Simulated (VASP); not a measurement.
Level of theory: PBE GGA, VASP's PBE PAW potentials (set 64) (plane waves; VASP 6.6.1).

VASP ran on this input.

KPOINTS:
```
Automatic mesh
0
Gamma
16 16 16
0 0 0
```

INCAR:
```
ALGO = Normal
EDIFF = 1E-6
ENCUT = 400
GGA = PE
ISIF = 2
ISMEAR = 1
ISPIN = 2
LASPH = T
LCHARG = F
LMAXMIX = 4
LORBIT = 10
LREAL = F
LWAVE = F
MAGMOM = 0
NELM = 100
PREC = Accurate
SIGMA = 0.1
SYSTEM = Fe
```

POSCAR:
```
Fe
1
   -1.4206770000     1.4008470000     1.4736410000
    1.4206770000    -1.4008470000     1.4736410000
    1.4206770000     1.4008470000    -1.4736410000
Fe
1
Direct
  0.0000000000   0.0000000000   0.0000000000
```

POTCAR, in this order: Fe (PBE.64 set). Program: vasp_std.

Question: What will the output report for the number of irreducible k-points (NKPTS), number of bands (NBANDS), largest plane-wave count, number of space-group operations, FFT grid (NGX, NGY, NGZ)?

Answer: 
```yaml
number of irreducible k-points (NKPTS): 621
number of bands (NBANDS): 8
largest_plane_wave_count: 236
number_of_space_group_operations: 8
FFT grid (NGX, NGY, NGZ): 16 × 16 × 16
```

The compound is Fe in the bcc structure. The cell was not relaxed at this level, and it is strained from cubic bcc to a body-centred orthorhombic cell, which lowers the symmetry. The run is one of a series of settings (MAGMOM = 0 against the base run), some of them coarse on purpose.
